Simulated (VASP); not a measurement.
# Ca2TeS (CuAu-ordered zincblende type (invented)) in VASP: further runs

Ca2TeS (CuAu-ordered zincblende type (invented)) is run at these levels: PBE; tasks: relaxation of cell and atoms, relaxation of the atoms.

Program: VASP 6.6.1. These are calculated values, not measurements. Logs are shortened: lines on timing, memory, paths and dates and some standing lists are left out, and cuts for length are marked.

## 1. The cell of the first run

Symmetry: P-4m2, No. 115, tetragonal system. Conventional cell: a = 4.842 Å, b = 4.842 Å, c = 6.847 Å, α = 90.00°, β = 90.00°, γ = 90.00°. S (site symmetry -4m2) has 4 Ca at 2.96 Å within 3.9 Å. Te (site symmetry -4m2) has 4 Ca at 2.96 Å within 3.9 Å. Ca (site symmetry 2mm) has 2 S at 2.96 Å and 2 Te at 2.96 Å within 3.9 Å.

## 2. Relaxation of cell and atoms, PBE

File INCAR:

```
  PREC = Accurate
  ENCUT = 600
  EDIFF = 1E-6
  ISMEAR = 0
  SIGMA = 0.1
  LREAL = F
  LASPH = T
  NELM = 60
  ALGO = Normal
  ISIF = 3
  LWAVE = F
  LCHARG = F
  GGA = PE
  IBRION = 2
  NSW = 100
  EDIFFG = -0.05
```

File KPOINTS:

```
Automatic mesh
0
Gamma
  4 4 4
```

File POSCAR:

```
Ca2TeS
1.0
    4.8418200000      0.0000000000      0.0000000000
    0.0000000000      4.8418200000      0.0000000000
    0.0000000000      0.0000000000      6.8473700000
S Te Ca
1 1 2
Direct
    0.0000000000      0.0000000000      0.0000000000
    0.5000000000      0.5000000000      0.5000000000
    0.0000000000      0.5000000000      0.2500000000
    0.5000000000      0.0000000000      0.7500000000
```

Potentials or basis: VASP PAW PBE potentials, release 64 (S, Te, Ca_sv).

Run with:

```
$ cat potpaw_PBE.64/S/POTCAR potpaw_PBE.64/Te/POTCAR potpaw_PBE.64/Ca_sv/POTCAR > POTCAR
$ mpirun -np 1 vasp_std > vasp.out
```

OUTCAR:

```text
PREC = Accurate
   ENCUT = 600
   EDIFF = 1E-6
   ISMEAR = 0
   LREAL = F
   LASPH = T
   NELM = 60
   ISIF = 3
   GGA = PE
   IBRION = 2
   NSW = 100
   EDIFFG = -0.05

 ion  position               nearest neighbor table
   1  0.000  0.000  0.000-   3 2.96   4 2.96   3 2.96   4 2.96
   2  0.500  0.500  0.500-   3 2.96   4 2.96   4 2.96   3 2.96
   3  0.000  0.500  0.250-   1 2.96   2 2.96   1 2.96   2 2.96
   4  0.500  0.000  0.750-   1 2.96   2 2.96   2 2.96   1 2.96

  LATTYP: Found a simple tetragonal cell.
 ALAT       =     4.8418200000
 C/A-ratio  =     1.4142140765

  Lattice vectors:

 A1 = (   4.8418200000,   0.0000000000,   0.0000000000)
 A2 = (   0.0000000000,   4.8418200000,   0.0000000000)
 A3 = (   0.0000000000,   0.0000000000,   6.8473700000)

Analysis of symmetry for initial positions (statically):
=====================================================================
 Subroutine PRICEL returns:
 Original cell was already a primitive cell.

 Routine SETGRP: Setting up the symmetry group for a
 simple tetragonal supercell.

 Subroutine GETGRP returns: Found  8 space group operations
 (whereof  8 operations were pure point group operations)
 out of a pool of 16 trial point group operations.

The static configuration has the point symmetry D_2d.

Analysis of symmetry for dynamics (positions and initial velocities):
=====================================================================
 Subroutine PRICEL returns:
 Original cell was already a primitive cell.

 Routine SETGRP: Setting up the symmetry group for a
 simple tetragonal supercell.

 Subroutine GETGRP returns: Found  8 space group operations
 (whereof  8 operations were pure point group operations)
 out of a pool of 16 trial point group operations.

The dynamic configuration has the point symmetry D_2d.

 Subroutine INISYM returns: Found  8 space group operations
 (whereof  8 operations are pure point group operations),
 and found     1 'primitive' translations

----------------------------------------------------------------------------------------

                                     Primitive cell

  volume of cell :     160.5244

  direct lattice vectors                    reciprocal lattice vectors
     4.841820000  0.000000000  0.000000000     0.206533907  0.000000000  0.000000000
     0.000000000  4.841820000  0.000000000     0.000000000  0.206533907  0.000000000
     0.000000000  0.000000000  6.847370000     0.000000000  0.000000000  0.146041473

  length of vectors
     4.841820000  4.841820000  6.847370000     0.206533907  0.206533907  0.146041473

  position of ions in fractional coordinates (direct lattice)
     0.000000000  0.000000000  0.000000000
     0.500000000  0.500000000  0.500000000
     0.000000000  0.500000000  0.250000000
     0.500000000  0.000000000  0.750000000

  ion indices of the primitive-cell ions
   primitive index   ion index
                 1           1
                 2           2
                 3           3
                 4           4

----------------------------------------------------------------------------------------

 KPOINTS: Automatic mesh

Automatic generation of k-mesh.
 Grid dimensions read from file:
 generate k-points for:    4    4    4

 Generating k-lattice:

  Cartesian coordinates                     Fractional coordinates (reciprocal lattice)
     0.051633477  0.000000000  0.000000000     0.250000000  0.000000000  0.000000000
     0.000000000  0.051633477  0.000000000     0.000000000  0.250000000  0.000000000
     0.000000000  0.000000000  0.036510368     0.000000000  0.000000000  0.250000000

  Length of vectors
     0.051633477  0.051633477  0.036510368

  Shift w.r.t. Gamma in fractional coordinates (k-lattice)
     0.000000000  0.000000000  0.000000000

 Subroutine IBZKPT returns following result:
 ===========================================

 Found     18 irreducible k-points:

 Following reciprocal coordinates:
            Coordinates               Weight
  0.000000  0.000000  0.000000      1.000000
  0.250000  0.000000  0.000000      4.000000
  0.500000  0.000000  0.000000      2.000000
  0.250000  0.250000  0.000000      4.000000
  0.500000  0.250000  0.000000      4.000000
  0.500000  0.500000  0.000000      1.000000
[... 10 lines left out ...]
  0.500000  0.250000  0.500000      4.000000
  0.500000  0.500000  0.500000      1.000000
   k-points           NKPTS =     18   k-points in BZ     NKDIM =     18   number of bands    NBANDS=     20
   number of dos      NEDOS =    301   number of ions     NIONS =      4
   total plane-waves  NPLWV =  89600
   dimension x,y,z NGX =    40 NGY =   40 NGZ =   56
   dimension x,y,z NGXF=    80 NGYF=   80 NGZF=  112
   ions per type =               1   1   2
   NGX,Y,Z   is equivalent  to a cutoff of  13.73, 13.73, 13.60 a.u.
   NGXF,Y,Z  is equivalent  to a cutoff of  27.47, 27.47, 27.19 a.u.
 SYSTEM =  unknown system
   PREC   = accura    normal or accurate (medium, high low for compatibility)
   ISTART =      0    job   : 0-new  1-cont  2-samecut
   ICHARG =      2    charge: 1-file 2-atom 10-const
   ISPIN  =      1    spin polarized calculation?
   LNONCOLLINEAR =      F non collinear calculations
   LSORBIT =      F    spin-orbit coupling
   LASPH  =      T    aspherical Exc in radial PAW
   ENCUT  =  600.0 eV  44.10 Ry    6.64 a.u.   9.67  9.67 13.68*2*pi/ulx,y,z
   NELM   =     60;   NELMIN=  2; NELMDL= -5     # of ELM steps
   EDIFF  = 0.1E-05   stopping-criterion for ELM
   LREAL  =      F    real-space projection
   EDIFFG = -.5E-01   stopping-criterion for IOM
   NSW    =    100    number of steps for IOM
   IBRION =      2    ionic relax: 0-MD 1-quasi-New 2-CG
   NFREE  =      1    steps in history (QN), initial steepest desc. (CG)
   ISIF   =      3    stress and relaxation
   ISYM   =      2    0-nonsym 1-usesym 2-fastsym
   POTIM  = 0.5000    time-step for ionic-motion
   TEBEG  =    0.0;   TEEND  =   0.0 temperature during run
   PSTRESS=    0.0 pullay stress
   NELECT =      32.0000    total number of electrons
   NUPDOWN=      -1.0000    fix difference up-down
   EMIN   =  10.00;   EMAX   =-10.00  energy-range for DOS
   EFERMI =   0.00;   METHOD = LEGACY
   ISMEAR =     0;   SIGMA  =   0.10  broadening in eV -4-tet -1-fermi 0-gaus
   EFERMI_NEDOS =   21; number of points for ismear=-14 and -15
   IALGO  =     38    algorithm
   IMIX   =      4    mixing-type and parameters
     AMIX     =   0.40;   BMIX     =  1.00
     AMIX_MAG =   1.60;   BMIX_MAG =  1.00
  volume/ion in A,a.u.               =      40.13       270.82
  Fermi-wavevector in a.u.,A,eV,Ry     =   0.956337  1.807216 12.443632  0.914581
  Thomas-Fermi vector in A             =   2.085256
   LORBIT       =      0    0 simple, 1 ext, 2 COOP (PROOUT), +10 PAW based schemes
   GGA     = PE    functional components
   LHFCALC =     F    Hartree Fock is set to
   AEXX    =    0.0000 exact exchange contribution
   IVDW    =     0    specifies the selected vdW correction
   LEPSILON=     F    determine dielectric tensor
   LRPA    =     F    only Hartree local field effects (RPA)
 conjugate gradient relaxation of ions
 non-spin polarized calculation
 Gauss-broadening in eV      SIGMA  =   0.10
  energy-cutoff  :      600.00
  volume of cell :      160.52
 maximum number of plane-waves:      5431
 NGX is ok and might be reduce to    40
   NGX = 19   NGY = 19   NGZ = 27

--------------------------------------- Ionic step        1  -------------------------------------------

 number of electron      32.0000005 magnetization

 Free energy of the ion-electron system (eV)
  ---------------------------------------------------
  ext. energy  EPLUGINS =         0.00000000
  ---------------------------------------------------
  free energy    TOTEN  =       -17.23587710 eV

  energy without entropy =      -17.23587710  energy(sigma->0) =      -17.23587710

------------------------ aborting loop because EDIFF is reached ----------------------------------------

  FORCE on cell =-STRESS in cart. coord.  units (eV):
  Direction    XX          YY          ZZ          XY          YZ          ZX
  --------------------------------------------------------------------------------------
  -------------------------------------------------------------------------------------
  Total       -1.1114286     -1.1114286     -1.1481044      0.0000000      0.0000000      0.0000000
  in kB      -11.0930525    -11.0930525    -11.4591100      0.0000000      0.0000000      0.0000000
  external PRESSURE =     -11.2150717 kB  Pullay stress =       0.0000000 kB

 VOLUME and BASIS-vectors are now :
 -----------------------------------------------------------------------------
  energy-cutoff  :      600.00
  volume of cell :      160.52
      direct lattice vectors                 reciprocal lattice vectors
     4.841820000  0.000000000  0.000000000     0.206533907  0.000000000  0.000000000
     0.000000000  4.841820000  0.000000000     0.000000000  0.206533907  0.000000000
     0.000000000  0.000000000  6.847370000     0.000000000  0.000000000  0.146041473
[... 153 lines left out ...]
 POSITION                                       TOTAL-FORCE (eV/Angst)
 -----------------------------------------------------------------------------------
      0.00000      0.00000      0.00000        -0.000000     -0.000000      0.000000
      2.36825      2.36825      3.35717        -0.000000      0.000000      0.000000
      0.00000      2.36825      1.43996         0.000000     -0.000000      0.018181
      2.36825      0.00000      5.27438         0.000000     -0.000000     -0.018181
 -----------------------------------------------------------------------------------
    total drift:                               -0.000000      0.000000     -0.000000

  FREE ENERGIE OF THE ION-ELECTRON SYSTEM (eV)
  ---------------------------------------------------
  free  energy   TOTEN  =       -17.6226708930 eV

  energy  without entropy=      -17.6226708930  energy(sigma->0) =      -17.62267089

--------------------------------------- Ionic step        6  -------------------------------------------

 number of electron      31.9999994 magnetization

 Free energy of the ion-electron system (eV)
  ---------------------------------------------------
  ext. energy  EPLUGINS =         0.00000000
  ---------------------------------------------------
  free energy    TOTEN  =       -17.62304235 eV

  energy without entropy =      -17.62304235  energy(sigma->0) =      -17.62304235

 E-fermi :   1.4759     XC(G=0):  -7.5363

 val. band max:        0.9837485520   @ k =   0.5000   0.0000   0.0000
 cond. band min:       3.1165741658   @ k =   0.0000   0.0000   0.0000
 fundamental gap:      2.1328256138
 Fermi energy:         1.4758978864

 k-point     1 :       0.0000    0.0000    0.0000
  band No.  band energies     occupation
      1     -38.9417      2.00000
      2     -38.9393      2.00000
      3     -19.9989      2.00000
      4     -19.9989      2.00000
      5     -19.9917      2.00000
      6     -19.9544      2.00000
[... 12 lines left out ...]
     19       4.9945      0.00000
     20       5.4223      0.00000
[... 411 lines left out ...]
 POSITION                                       TOTAL-FORCE (eV/Angst)
 -----------------------------------------------------------------------------------
      0.00000      0.00000      0.00000         0.000000      0.000000      0.000000
      2.36566      2.36566      3.35257         0.000000     -0.000000      0.000000
      0.00000      2.36566      1.44285        -0.000000      0.000000     -0.016350
      2.36566      0.00000      5.26229         0.000000      0.000000      0.016350
 -----------------------------------------------------------------------------------
    total drift:                               -0.000000      0.000000     -0.000000

  FREE ENERGIE OF THE ION-ELECTRON SYSTEM (eV)
  ---------------------------------------------------
  free  energy   TOTEN  =       -17.6230423461 eV

  energy  without entropy=      -17.6230423461  energy(sigma->0) =      -17.62304235

 reached required accuracy - stopping structural energy minimisation
```

It took 3.1 min on 1 thread of Intel Xeon 6975P-C (Granite Rapids), shared host; peak memory 0.35 GiB.

Results:

```
Free energy                           : -17.6230 eV
Relaxed volume                        : 37.52 Å³/atom
Relaxed cell                          : a = 4.731 Å, b = 4.731 Å, c = 6.705 Å, α = 90.00°, β = 90.00°, γ = 90.00°
Space group after relaxing (to 0.1 Å) : P-4m2 (No. 115)
Energy gained by relaxing             : 96.8 meV/atom
Ionic steps                           : 6
Pressure after relaxing               : 0.0 GPa
Largest force after relaxing          : 0.016 eV/Å
Band gap on the k mesh                : 2.13 eV (least direct gap 2.26 eV)
```

Forces in eV/Å, atoms in the order of the input:
```
S    0.000  0.000  0.000
Te   0.000  0.000  0.000
Ca   0.000  0.000 -0.016
Ca   0.000  0.000  0.016
```

The path:
```tsv
step	energy change (eV)	largest force (eV/Å)	pressure (GPa)	volume (Å³)
1	0.0000	1.3832	-1.12	160.52
2	-0.1939	1.0827	-0.33	154.09
3	-0.3199	0.2550	2.26	140.82
4	-0.3309	0.4735	1.54	143.80
5	-0.3868	0.0182	-0.16	150.63
6	-0.3872	0.0164	-0.04	150.10
```

Final structure:
```
S Te Ca
1.0
     4.73131    0.00000    0.00000
     0.00000    4.73131    0.00000
     0.00000    0.00000    6.70514
S Te Ca
1 1 2
Direct
  0.00000 0.00000 0.00000
  0.50000 0.50000 0.50000
  0.00000 0.50000 0.21519
  0.50000 0.00000 0.78481
```

Caveat: spin-orbit coupling is left out, which moves the levels of the heavy elements. A k mesh can miss the band edges.

## 3. Relaxation of the atoms, PBE (strain xx of -0.005)

File INCAR:

```
SYSTEM = Ca2TeS
ALGO     = Normal         ! electronic algorithm
EDIFF    = 1E-6           ! SCF threshold, eV
EDIFFG   = -0.002         ! ionic threshold
ENCUT    = 520            ! plane-wave cutoff, eV
GGA      = PE             ! functional
IBRION   = 2              ! ionic algorithm
ISIF     = 2              ! what is computed and relaxed
ISMEAR   = 0              ! smearing method
KPAR     = 4            
LASPH    = .TRUE.         ! aspherical terms in the spheres
LCHARG   = .FALSE.        ! write CHGCAR
LREAL    = .FALSE.        ! projectors in reciprocal space
LWAVE    = .FALSE.        ! write WAVECAR
NELM     = 60             ! most SCF steps
NSW      = 50             ! ionic steps
PREC     = Accurate       ! precision mode
SIGMA    = 0.01           ! smearing width, eV
```

File KPOINTS:

```
k-points
0
G
  6 6 4
  0 0 0
```

File POSCAR:

```
Ca2TeS
1.0
    4.7454690143      0.0000000000      0.0000000000
    0.0000000000      4.7693155923      0.0000000000
    0.0000000000      0.0000000000      6.5604298346
S Te Ca
1 1 2
Direct
    0.0000000000      0.0000000000      0.0000000000
    0.5000000000      0.5000000000      0.5000000000
    0.0000000000      0.5000000000      0.2130866902
    0.5000000000      0.0000000000      0.7869133098
```

Potentials or basis: VASP PAW PBE potentials, release 64 (S, Te, Ca_sv).

Run with:

```
$ cat potpaw_PBE.64/S/POTCAR potpaw_PBE.64/Te/POTCAR potpaw_PBE.64/Ca_sv/POTCAR > POTCAR
$ mpirun -np 4 vasp_std > vasp.out
```

Run time: 1.7 min. Hardware: 4 MPI ranks of Intel Xeon Platinum 8259CL at 2.50GHz (Skylake/Cascade Lake), shared host; peak memory 0.35 GiB.

It converged, with:

```yaml
Free_energy: -17.6232 eV
Energy_gained_by_relaxing: 0.0 meV/atom
Ionic_steps: 6
Pressure_after_relaxing: 0.2 GPa
Band_gap_on_the_k_mesh: 2.18 eV (least direct gap 2.30 eV)
```

Stress tensor (GPa, compression positive):
```
0.29 0.00 0.00
0.00 0.21 0.00
0.00 0.00 0.22
```

Step by step:
```csv
step,energy change (eV),largest force (eV/Å),pressure (GPa)
1,0.0000,0.0291,0.24
2,-0.0001,0.0182,0.24
3,-0.0002,0.0029,0.24
4,-0.0002,0.0024,0.24
5,-0.0002,0.0020,0.24
6,-0.0002,0.0006,0.24
```

Final structure:
```
S Te Ca
1.0
     4.74547    0.00000    0.00000
     0.00000    4.76932    0.00000
     0.00000    0.00000    6.56043
S Te Ca
1 1 2
Direct
  0.00000 0.00000 0.00059
  0.50000 0.50000 0.50055
  0.00000 0.50000 0.21252
  0.50000 0.00000 0.78634
```

Levels at points of the mesh, in eV from the valence-band top:
```tsv
k point	band 12	band 13	band 14	band 15	band 16	band 17	band 18	band 19	band 20
(0.00, 0.00, 0.00)	-1.23	-1.22	-0.66	-0.14	-0.11	2.18	3.31	4.06	4.42
(0.50, 0.00, 0.00)	-1.28	-1.22	-1.17	-0.86	-0.02	3.39	3.90	4.19	4.36
(0.00, 0.50, 0.00)	-1.27	-1.21	-1.18	-0.86	0.00	3.36	3.92	4.17	4.34
(0.50, 0.50, 0.00)	-1.98	-0.80	-0.61	-0.60	-0.53	2.51	3.03	4.09	4.10
(0.00, 0.00, 0.50)	-1.44	-1.24	-1.22	-0.16	-0.14	3.40	3.76	4.58	4.73
(0.50, 0.00, 0.50)	-1.71	-1.22	-0.61	-0.58	-0.06	3.99	4.06	4.35	4.41
(0.00, 0.50, 0.50)	-1.72	-1.21	-0.60	-0.58	-0.04	3.99	4.07	4.31	4.45
(0.50, 0.50, 0.50)	-1.71	-0.99	-0.98	-0.86	-0.64	2.81	3.33	3.99	4.00
```

Caveat: the cell differs from its parent crystal (strain xx of -0.005); spin-orbit coupling is left out, which moves the levels of the heavy elements. A k mesh can miss the band edges.
